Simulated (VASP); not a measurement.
Method: PBE GGA, VASP's PBE PAW potentials (set 64) (plane waves; VASP).

The input files of a VASP run:

### INCAR
```
SYSTEM=Zn32NS31
PREC=Normal; ENCUT=400; LREAL=Auto
LASPH=.TRUE.; ISYM=0; NELECT=577.0
EDIFF=1E-5; NELM=100; NELMIN=4
ALGO=Fast; LMAXMIX=4
ISMEAR=0; SIGMA=0.05
GGA=PE
ISPIN=2; MAGMOM=64*0.0156; NUPDOWN=1
IBRION=2; NSW=60; ISIF=2
EDIFFG=-0.03
LWAVE=.FALSE.; LCHARG=.FALSE.; LORBIT=10
```

File KPOINTS:
```
Automatic mesh
0
Gamma
1 1 1
0 0 0
```

File POSCAR:
```
Zn32NS31
1
   10.8925962364     0.0000000000     0.0000000000
    0.0000000000    10.8925962364    -0.0000000000
   -0.0000000000    -0.0000000000    10.8925962364
Zn S N
32 31 1
Direct
  0.5000000000   0.0000000000   0.0000000000
  0.7500000000   0.2500000000   0.0000000000
  0.7500000000   0.0000000000   0.2500000000
  0.0000000000   0.0000000000   0.0000000000
  0.2500000000   0.2500000000   0.0000000000
  0.5000000000   0.5000000000   0.0000000000
  0.7500000000   0.7500000000   0.0000000000
  0.2500000000   0.0000000000   0.2500000000
  0.4954570000   0.2536460000   0.2486530000
  0.7495140000   0.5037750000   0.2513150000
  0.5000000000   0.0000000000   0.5000000000
  0.7502480000   0.2476430000   0.4956420000
  0.7500000000   0.0000000000   0.7500000000
  0.0000000000   0.5000000000   0.0000000000
  0.2500000000   0.7500000000   0.0000000000
  0.0000000000   0.2500000000   0.2500000000
  0.2500000000   0.5000000000   0.2500000000
  0.5000000000   0.7500000000   0.2500000000
  0.0000000000   0.0000000000   0.5000000000
  0.2500000000   0.2500000000   0.5000000000
  0.4961660000   0.5008090000   0.5020980000
  0.7500000000   0.7500000000   0.5000000000
  0.2500000000   0.0000000000   0.7500000000
  0.5000000000   0.2500000000   0.7500000000
  0.7500000000   0.5000000000   0.7500000000
  0.0000000000   0.7500000000   0.2500000000
  0.0000000000   0.5000000000   0.5000000000
  0.2500000000   0.7500000000   0.5000000000
  0.0000000000   0.2500000000   0.7500000000
  0.2500000000   0.5000000000   0.7500000000
  0.5000000000   0.7500000000   0.7500000000
  0.0000000000   0.7500000000   0.7500000000
  0.6250000000   0.1250000000   0.1250000000
  0.8750000000   0.3750000000   0.1250000000
  0.8750000000   0.1250000000   0.3750000000
  0.1250000000   0.1250000000   0.1250000000
  0.3750000000   0.3750000000   0.1250000000
  0.6250000000   0.6250000000   0.1250000000
  0.8750000000   0.8750000000   0.1250000000
  0.3750000000   0.1250000000   0.3750000000
  0.8750000000   0.6250000000   0.3750000000
  0.6250000000   0.1250000000   0.6250000000
  0.8750000000   0.3750000000   0.6250000000
  0.8750000000   0.1250000000   0.8750000000
  0.1250000000   0.6250000000   0.1250000000
  0.3750000000   0.8750000000   0.1250000000
  0.1250000000   0.3750000000   0.3750000000
  0.3750000000   0.6250000000   0.3750000000
  0.6250000000   0.8750000000   0.3750000000
  0.1250000000   0.1250000000   0.6250000000
  0.3750000000   0.3750000000   0.6250000000
  0.6250000000   0.6250000000   0.6250000000
  0.8750000000   0.8750000000   0.6250000000
  0.3750000000   0.1250000000   0.8750000000
  0.6250000000   0.3750000000   0.8750000000
  0.8750000000   0.6250000000   0.8750000000
  0.1250000000   0.8750000000   0.3750000000
  0.1250000000   0.6250000000   0.6250000000
  0.3750000000   0.8750000000   0.6250000000
  0.1250000000   0.3750000000   0.8750000000
  0.3750000000   0.6250000000   0.8750000000
  0.6250000000   0.8750000000   0.8750000000
  0.1250000000   0.8750000000   0.8750000000
  0.6289470000   0.3740800000   0.3747080000
```

POTCAR, in this order: Zn S N (PBE.64 set). Program: vasp_gam.

Output

**OUTCAR**
```
 ion  position               nearest neighbor table
   1  0.500  0.000  0.000-  33 2.36  46 2.36  54 2.36  62 2.36
   2  0.750  0.250  0.000-  33 2.36  34 2.36  44 2.36  55 2.36
   3  0.750  0.000  0.250-  33 2.36  35 2.36  39 2.36  49 2.36
   4  0.000  0.000  0.000-  36 2.36  39 2.36  44 2.36  63 2.36
   5  0.250  0.250  0.000-  36 2.36  37 2.36  54 2.36  60 2.36
   6  0.500  0.500  0.000-  37 2.36  38 2.36  55 2.36  61 2.36
   7  0.750  0.750  0.000-  38 2.36  39 2.36  56 2.36  62 2.36
   8  0.250  0.000  0.250-  36 2.36  40 2.36  46 2.36  57 2.36
   9  0.495  0.254  0.249-  37 2.30  40 2.36  64 2.39  33 2.40
  10  0.750  0.504  0.251-  41 2.33  38 2.34  64 2.35  34 2.39
  11  0.500  0.000  0.500-  40 2.36  42 2.36  49 2.36  59 2.36
  12  0.750  0.248  0.496-  35 2.31  64 2.32  42 2.37  43 2.40
  13  0.750  0.000  0.750-  42 2.36  44 2.36  53 2.36  62 2.36
  14  0.000  0.500  0.000-  34 2.36  45 2.36  56 2.36  60 2.36
  15  0.250  0.750  0.000-  45 2.36  46 2.36  61 2.36  63 2.36
  16  0.000  0.250  0.250-  34 2.36  35 2.36  36 2.36  47 2.36
  17  0.250  0.500  0.250-  37 2.36  45 2.36  47 2.36  48 2.36
  18  0.500  0.750  0.250-  38 2.36  46 2.36  48 2.36  49 2.36
  19  0.000  0.000  0.500-  35 2.36  50 2.36  53 2.36  57 2.36
  20  0.250  0.250  0.500-  40 2.36  47 2.36  50 2.36  51 2.36
  21  0.496  0.501  0.502-  51 2.33  48 2.34  52 2.36
  22  0.750  0.750  0.500-  41 2.36  49 2.36  52 2.36  53 2.36
  23  0.250  0.000  0.750-  50 2.36  54 2.36  59 2.36  63 2.36
  24  0.500  0.250  0.750-  42 2.36  51 2.36  54 2.36  55 2.36
...
```

### OSZICAR
```
...
RMM:   4    -0.212595593666E+03   -0.28328E-01   -0.60512E-01  1424   0.137E+00    0.163E+00
RMM:   5    -0.212583599699E+03    0.11994E-01   -0.14139E-01  1390   0.632E-01    0.516E-01
RMM:   6    -0.212586332956E+03   -0.27333E-02   -0.47608E-02  1413   0.338E-01    0.330E-01
RMM:   7    -0.212585633638E+03    0.69932E-03   -0.91082E-03  1406   0.172E-01    0.202E-01
RMM:   8    -0.212586431292E+03   -0.79765E-03   -0.88695E-03  1403   0.134E-01    0.185E-01
RMM:   9    -0.212585911800E+03    0.51949E-03   -0.15736E-03  1385   0.837E-02    0.736E-02
RMM:  10    -0.212585896171E+03    0.15629E-04   -0.77955E-04  1387   0.377E-02    0.330E-02
RMM:  11    -0.212585911758E+03   -0.15587E-04   -0.13797E-04  1282   0.216E-02    0.224E-02
RMM:  12    -0.212585910480E+03    0.12779E-05   -0.33288E-05   929   0.128E-02
   3 F= -.21258591E+03 E0= -.21258591E+03  d E =-.206019E+01  mag=     1.0000
       N       E                     dE             d eps       ncg     rms          rms(c)
DAV:   1    -0.212587422495E+03   -0.15107E-02   -0.27477E+01  1520   0.693E+00    0.818E-01
RMM:   2    -0.212601890288E+03   -0.14468E-01   -0.17619E-01  1384   0.758E-01    0.455E-01
RMM:   3    -0.212602291893E+03   -0.40160E-03   -0.20213E-02  1388   0.251E-01    0.242E-01
RMM:   4    -0.212601841320E+03    0.45057E-03   -0.45881E-03  1393   0.137E-01    0.186E-01
RMM:   5    -0.212601636673E+03    0.20465E-03   -0.17655E-03  1388   0.771E-02    0.630E-02
RMM:   6    -0.212601680127E+03   -0.43453E-04   -0.51831E-04  1401   0.358E-02    0.326E-02
RMM:   7    -0.212601681380E+03   -0.12535E-05   -0.99201E-05  1148   0.197E-02
   4 F= -.21260168E+03 E0= -.21260168E+03  d E =-.207596E+01  mag=     1.0000
       N       E                     dE             d eps       ncg     rms          rms(c)
DAV:   1    -0.212709629297E+03   -0.10795E+00   -0.10581E+02  1424   0.155E+01    0.331E+00
RMM:   2    -0.212869034619E+03   -0.15941E+00   -0.18342E+00  1384   0.255E+00    0.128E+00
RMM:   3    -0.212891614479E+03   -0.22580E-01   -0.29789E-01  1389   0.105E+00    0.908E-01
RMM:   4    -0.212893613593E+03   -0.19991E-02   -0.66022E-02  1438   0.566E-01    0.860E-01
RMM:   5    -0.212891053453E+03    0.25601E-02   -0.19850E-02  1386   0.298E-01    0.235E-01
RMM:   6    -0.212891702096E+03   -0.64864E-03   -0.58571E-03  1416   0.134E-01    0.197E-01
RMM:   7    -0.212891458432E+03    0.24366E-03   -0.10305E-03  1391   0.677E-02    0.127E-01
RMM:   8    -0.212891404027E+03    0.54405E-04   -0.17328E-03  1440   0.550E-02    0.499E-02
RMM:   9    -0.212891382301E+03    0.21725E-04   -0.24048E-04  1354   0.354E-02    0.295E-02
RMM:  10    -0.212891387267E+03   -0.49658E-05   -0.71723E-05  1183   0.156E-02
   5 F= -.21289139E+03 E0= -.21289139E+03  d E =-.289706E+00  mag=     1.0000
       N       E                     dE             d eps       ncg     rms          rms(c)
DAV:   1    -0.212894646028E+03   -0.32637E-02   -0.10927E+01  1480   0.498E+00    0.106E+00
RMM:   2    -0.212910155782E+03   -0.15510E-01   -0.17984E-01  1384   0.773E-01    0.413E-01
RMM:   3    -0.212912422061E+03   -0.22663E-02   -0.29660E-02  1393   0.322E-01    0.282E-01
RMM:   4    -0.212912519669E+03   -0.97608E-04   -0.57971E-03  1426   0.164E-01    0.243E-01
RMM:   5    -0.212912351094E+03    0.16858E-03   -0.17818E-03  1386   0.904E-02    0.678E-02
RMM:   6    -0.212912405782E+03   -0.54688E-04   -0.49382E-04  1411   0.407E-02    0.538E-02
RMM:   7    -0.212912381632E+03    0.24150E-04   -0.17895E-04  1310   0.242E-02    0.252E-02
RMM:   8    -0.212912387894E+03   -0.62619E-05   -0.63682E-05  1164   0.143E-02
   6 F= -.21291239E+03 E0= -.21291239E+03  d E =-.310707E+00  mag=     1.0000
       N       E                     dE             d eps       ncg     rms          rms(c)
DAV:   1    -0.212947696321E+03   -0.35315E-01   -0.18589E+01  1424   0.707E+00    0.193E+00
RMM:   2    -0.212992490027E+03   -0.44794E-01   -0.52854E-01  1384   0.130E+00    0.491E-01
RMM:   3    -0.212999038167E+03   -0.65481E-02   -0.88254E-02  1391   0.556E-01    0.437E-01
RMM:   4    -0.212999706083E+03   -0.66792E-03   -0.18593E-02  1450   0.282E-01    0.404E-01
RMM:   5    -0.212999081702E+03    0.62438E-03   -0.51047E-03  1386   0.152E-01    0.104E-01
RMM:   6    -0.212999279590E+03   -0.19789E-03   -0.18055E-03  1391   0.720E-02    0.695E-02
RMM:   7    -0.212999208250E+03    0.71340E-04   -0.40739E-04  1377   0.391E-02    0.391E-02
RMM:   8    -0.212999231415E+03   -0.23165E-04   -0.26899E-04  1346   0.263E-02    0.215E-02
RMM:   9    -0.212999220951E+03    0.10464E-04   -0.65207E-05  1097   0.174E-02    0.801E-03
RMM:  10    -0.212999223061E+03   -0.21102E-05   -0.19472E-05   875   0.799E-03
   7 F= -.21299922E+03 E0= -.21299922E+03  d E =-.868352E-01  mag=     1.0000
       N       E                     dE             d eps       ncg     rms          rms(c)
DAV:   1    -0.212994749603E+03    0.44713E-02   -0.68814E+00  1488   0.430E+00    0.115E+00
RMM:   2    -0.213011589311E+03   -0.16840E-01   -0.19846E-01  1384   0.797E-01    0.313E-01
RMM:   3    -0.213014088331E+03   -0.24990E-02   -0.33424E-02  1391   0.342E-01    0.259E-01
RMM:   4    -0.213014341203E+03   -0.25287E-03   -0.69671E-03  1442   0.173E-01    0.237E-01
RMM:   5    -0.213014135305E+03    0.20590E-03   -0.19554E-03  1386   0.957E-02    0.629E-02
RMM:   6    -0.213014211531E+03   -0.76226E-04   -0.67064E-04  1379   0.445E-02    0.412E-02
RMM:   7    -0.213014185105E+03    0.26426E-04   -0.16927E-04  1278   0.242E-02    0.258E-02
RMM:   8    -0.213014193699E+03   -0.85944E-05   -0.89097E-05  1202   0.158E-02
   8 F= -.21301419E+03 E0= -.21301419E+03  d E =-.101806E+00  mag=     1.0000
       N       E                     dE             d eps       ncg     rms          rms(c)
DAV:   1    -0.213026344126E+03   -0.12159E-01   -0.12418E+01  1448   0.632E+00    0.687E-01
RMM:   2    -0.213033129144E+03   -0.67850E-02   -0.83272E-02  1384   0.597E-01    0.266E-01
RMM:   3    -0.213034481105E+03   -0.13520E-02   -0.16400E-02  1427   0.236E-01    0.187E-01
RMM:   4    -0.213034386382E+03    0.94724E-04   -0.21436E-03  1402   0.116E-01    0.133E-01
RMM:   5    -0.213034317371E+03    0.69010E-04   -0.97867E-04  1386   0.631E-02    0.500E-02
RMM:   6    -0.213034326407E+03   -0.90352E-05   -0.21039E-04  1410   0.296E-02    0.458E-02
RMM:   7    -0.213034304256E+03    0.22150E-04   -0.86918E-05  1314   0.173E-02    0.215E-02
RMM:   8    -0.213034304966E+03   -0.70924E-06   -0.39297E-05   982   0.118E-02
   9 F= -.21303430E+03 E0= -.21303430E+03  d E =-.201113E-01  mag=     1.0000
       N       E                     dE             d eps       ncg     rms          rms(c)
DAV:   1    -0.213035087573E+03   -0.78332E-03   -0.33524E+00  1504   0.328E+00    0.363E-01
RMM:   2    -0.213036947528E+03   -0.18600E-02   -0.22649E-02  1384   0.307E-01    0.139E-01
RMM:   3    -0.213037316967E+03   -0.36944E-03   -0.43989E-03  1424   0.122E-01    0.978E-02
RMM:   4    -0.213037286295E+03    0.30672E-04   -0.53881E-04  1399   0.556E-02    0.656E-02
RMM:   5    -0.213037274731E+03    0.11564E-04   -0.26030E-04  1386   0.317E-02    0.272E-02
RMM:   6    -0.213037275419E+03   -0.68807E-06   -0.50930E-05  1089   0.153E-02
  10 F= -.21303728E+03 E0= -.21303728E+03  d E =-.230817E-01  mag=     1.0000
       N       E                     dE             d eps       ncg     rms          rms(c)
DAV:   1    -0.213037472114E+03   -0.19738E-03   -0.11030E+00  1440   0.177E+00    0.483E-01
RMM:   2    -0.213040491156E+03   -0.30190E-02   -0.33802E-02  1384   0.358E-01    0.147E-01
RMM:   3    -0.213040964735E+03   -0.47358E-03   -0.59811E-03  1394   0.152E-01    0.116E-01
RMM:   4    -0.213040996326E+03   -0.31591E-04   -0.11611E-03  1423   0.787E-02    0.954E-02
RMM:   5    -0.213040963513E+03    0.32813E-04   -0.31799E-04  1378   0.427E-02    0.294E-02
RMM:   6    -0.213040975595E+03   -0.12082E-04   -0.10390E-04  1287   0.191E-02    0.175E-02
RMM:   7    -0.213040972909E+03    0.26857E-05   -0.19416E-05   833   0.876E-03
  11 F= -.21304097E+03 E0= -.21304097E+03  d E =-.369749E-02  mag=     1.0000
```

File OUTCAR:
```
------------------------ aborting loop because EDIFF is reached ----------------------------------------
  FORCE on cell =-STRESS in cart. coord.  units (eV):
  Direction    XX          YY          ZZ          XY          YZ          ZX
  --------------------------------------------------------------------------------------
  Total       13.6596525     13.6443811     13.6317898     -0.0145176     -0.0093346      0.0200611
  in kB       16.9338621     16.9149301     16.8993206     -0.0179975     -0.0115721      0.0248697
  external PRESSURE =      16.9160376 kB  Pullay stress =       0.0000000 kB
  volume of cell :     1292.39
      direct lattice vectors                 reciprocal lattice vectors
    10.892596236  0.000000000  0.000000000     0.091805478  0.000000000  0.000000000
     0.000000000 10.892596236  0.000000000     0.000000000  0.091805478  0.000000000
     0.000000000  0.000000000 10.892596236     0.000000000  0.000000000  0.091805478
  FREE ENERGIE OF THE ION-ELECTRON SYSTEM (eV)
  ---------------------------------------------------
  free  energy   TOTEN  =      -213.0409729094 eV

  energy  without entropy=     -213.0409729094  energy(sigma->0) =     -213.04097291

 total charge

# of ion       s       p       d       tot
------------------------------------------
    1        0.517   0.451   9.797  10.765
    2        0.517   0.459   9.798  10.774
    3        0.517   0.459   9.798  10.773
    4        0.518   0.459   9.798  10.774
    5        0.517   0.451   9.797  10.765
    6        0.517   0.459   9.798  10.773
    7        0.517   0.451   9.797  10.765
    8        0.517   0.452   9.797  10.766
    9        0.521   0.429   9.804  10.754
   10        0.521   0.429   9.804  10.754
   11        0.517   0.459   9.798  10.773
   12        0.522   0.429   9.804  10.755
   13        0.517   0.451   9.797  10.765
   14        0.517   0.451   9.797  10.765
   15        0.518   0.460   9.798  10.776
   16        0.517   0.459   9.798  10.773
   17        0.517   0.459   9.798  10.773
   18        0.517   0.459   9.798  10.773
   19        0.517   0.451   9.797  10.764
   20        0.517   0.459   9.798  10.773
   21        0.521   0.430   9.804  10.755
   22        0.517   0.459   9.798  10.773
   23        0.518   0.460   9.798  10.775
   24        0.517   0.459   9.798  10.773
   25        0.517   0.459   9.798  10.774
   26        0.517   0.451   9.797  10.765
   27        0.517   0.459   9.798  10.773
   28        0.517   0.452   9.797  10.766
   29        0.517   0.451   9.797  10.765
   30        0.517   0.451   9.797  10.765
   31        0.517   0.451   9.797  10.765
   32        0.518   0.460   9.798  10.775
   33        1.321   2.427   0.000   3.748
   34        1.321   2.427   0.000   3.748
   35        1.321   2.427   0.000   3.748
   36        1.320   2.434   0.000   3.754
   37        1.321   2.427   0.000   3.748
   38        1.321   2.427   0.000   3.748
   39        1.320   2.434   0.000   3.754
   40        1.321   2.427   0.000   3.748
   41        1.321   2.427   0.000   3.748
   42        1.321   2.427   0.000   3.748
   43        1.321   2.427   0.000   3.748
   44        1.320   2.434   0.000   3.754
   45        1.320   2.434   0.000   3.754
   46        1.319   2.434   0.000   3.754
   47        1.319   2.433   0.000   3.752
   48        1.321   2.427   0.000   3.748
   49        1.319   2.433   0.000   3.752
   50        1.320   2.434   0.000   3.754
   51        1.321   2.427   0.000   3.748
   52        1.321   2.427   0.000   3.748
   53        1.320   2.434   0.000   3.754
   54        1.320   2.434   0.000   3.754
   55        1.319   2.433   0.000   3.752
   56        1.320   2.434   0.000   3.754
   57        1.322   2.427   0.000   3.749
   58        1.319   2.434   0.000   3.754
   59        1.319   2.434   0.000   3.754
   60        1.322   2.427   0.000   3.749
   61        1.320   2.434   0.000   3.754
   62        1.322   2.427   0.000   3.749
   63        1.319   2.438   0.000   3.756
   64        1.242   2.366   0.000   3.608
--------------------------------------------------
tot         58.727  92.199 313.542 464.468

 magnetization (x)

# of ion       s       p       d       tot
------------------------------------------
    1        0.011   0.001  -0.001   0.011
    2        0.007   0.000  -0.000   0.007
    3        0.007   0.000  -0.000   0.007
    4        0.009   0.000  -0.000   0.009
    5        0.011   0.001  -0.001   0.011
    6        0.007   0.000  -0.000   0.007
    7        0.011   0.001  -0.001   0.011
    8        0.011   0.001  -0.001   0.011
    9        0.013   0.001   0.000   0.014
   10        0.013   0.001   0.000   0.014
   11        0.007   0.000  -0.000   0.007
   12        0.013   0.001   0.000   0.014
   13        0.011   0.001  -0.001   0.011
   14        0.011   0.001  -0.001   0.011
   15        0.009   0.000  -0.000   0.009
   16        0.007   0.000  -0.000   0.007
   17        0.007   0.000  -0.000   0.007
...
```
(Selected blocks of OUTCAR.)

CONTCAR:
```
Zn32NS31
   1.00000000000000
    10.8925962363999993    0.0000000000000000    0.0000000000000000
     0.0000000000000000   10.8925962363999993    0.0000000000000000
     0.0000000000000000    0.0000000000000000   10.8925962363999993
  Zn              S               N
    32    31     1
Direct
     0.5013142270843356    0.0019970931368691    0.0020382790362816
     0.7500219921924095    0.2500243621332374    0.0023012826079512
     0.7498780109348719    0.0021246146906692    0.2497853018429743
     0.9999456824889467    0.0000699376470405    0.0000107536499316
     0.2519473183592714    0.2514444343335495    0.0018635748630891
     0.5000109060628929    0.5000806483644705    0.0017938716433081
     0.7485743047461308    0.7479155434237148    0.0019370636340301
     0.2521269012901546    0.0023169341697944    0.2513898871490693
     0.5198038695847532    0.2706604832263035    0.2699898284796509
     0.7296977622380556    0.4802453230886594    0.2702987420784088
     0.4999397102842382    0.0020152408894153    0.4999810585394763
     0.7296355952449394    0.2702556716425059    0.4790312106077156
     0.7485298166563129    0.0023948769989451    0.7478840423469418
     0.9978839439793845    0.4987196023392410    0.0020004684280102
     0.2501802818132232    0.7498849494224208    0.0001424091479388
     0.9979144429479451    0.2500441828033648    0.2497904295820660
     0.2517801136733548    0.5001987907216254    0.2499418768790726
     0.4999022615755091    0.7480769840299696    0.2499629040073870
     0.9979517945282675    0.0019652280453438    0.4985811070262541
     0.2518503726252062    0.2499582955880925    0.5000517338475343
     0.5197954296523355    0.4800028669340811    0.4801293508531156
     0.7499634622747551    0.7481583596403732    0.5001033407274876
     0.2501735137102724    0.0001228513155890    0.7498162082384402
     0.5001152228502760    0.2499065278761917    0.7479787577657822
     0.7500624891570936    0.4998417931833722    0.7478620652090168
     0.9978581851889718    0.7482252396400598    0.2514292021468162
     0.9980503488393699    0.5000146042160752    0.5000742139270287
     0.2520257658931112    0.7479433678102000    0.4986440677655121
     0.9975177589230874    0.2513492286394156    0.7477420926529621
     0.2518530866408188    0.4985446984223350    0.7480983675283928
     0.5014230330633007    0.7481534436806292    0.7479797588250428
     0.9998425150615488    0.7497966425425894    0.7498621987943448
     0.6233390661342773    0.1287230336510818    0.1286557769716817
     0.8713193940923358    0.3766594379741973    0.1287240198945627
     0.8713354384831471    0.1286245566797268    0.3762638584248658
     0.1251785883513480    0.1251978224185011    0.1250471780518337
     0.3784946617033400    0.3738326591689181    0.1284761183528458
     0.6262841390984977    0.6214454614292440    0.1285480575793323
     0.8747520553413924    0.8749333142656719    0.1250045729331484
     0.3786346630923788    0.1288064555252165    0.3736341283485813
     0.8714274863581233    0.6215193286585654    0.3737573760456951
     0.6264399464880227    0.1287763371322254    0.6210643634124209
     0.8711374249374430    0.3734798115782836    0.6210105913439170
     0.8747237190371385    0.1252645442073748    0.8749908923230779
     0.1247689171916272    0.6250527884815081    0.1251246635104032
     0.3750290446054003    0.8751402451401200    0.1251883229295768
     0.1249227795350692    0.3750404334553162    0.3749382043340232
     0.3785407428532654    0.6214252690417501    0.3764812629533408
     0.6249244580579207    0.8750440387093033    0.3749011884222253
     0.1247778796727758    0.1251281637664201    0.6249438186575330
     0.3785167854477726    0.3764295165733622    0.6215143291819808
     0.6235242585032510    0.6214575902664413    0.6214740634026495
     0.8748102934440274    0.8751828377203168    0.6249905671992148
     0.3751477618571710    0.1251600250424806    0.8750218518737055
     0.6251471426336855    0.3748969776820379    0.8749930096219601
     0.8747474526311790    0.6247932151260470    0.8749130777200741
     0.1251801265945092    0.8751165259671198    0.3749806523712791
     0.1250904871847647    0.6248727665033798    0.6249068112853738
     0.3751036659940770    0.8749510419768546    0.6247683341958850
     0.1246743992898348    0.3749450389814701    0.8748864154701237
     0.3750885060110607    0.6249570146237848    0.8748253710248917
     0.6250313438044277    0.8752028573061506    0.8749631365051602
     0.1250335483350433    0.8749527879027590    0.8749266788224984
     0.6246357036705467    0.3754882824482205    0.3750018570050913
```

At this cut-off the stress carries a Pulay error, which pulls relaxed volumes low. The cell is charged, with a uniform compensating background; the total energy holds no correction for this, and the pressure isn't that of a neutral crystal. The supercell is sampled at Γ alone, which is coarse: total energies, pressure and levels can be off, energies of defects by several tenths of an eV.

The cell is a supercell with a defect, built from ZnS (zinc blende): N_S, charge -2. The moment is spread thinly over all atoms, with only 0.014 on the nitrogen: one added electron fills the acceptor's hole, and the other sits in the conduction band. So this is in effect N_S with charge -1 plus a band electron, not a bound -2 state.
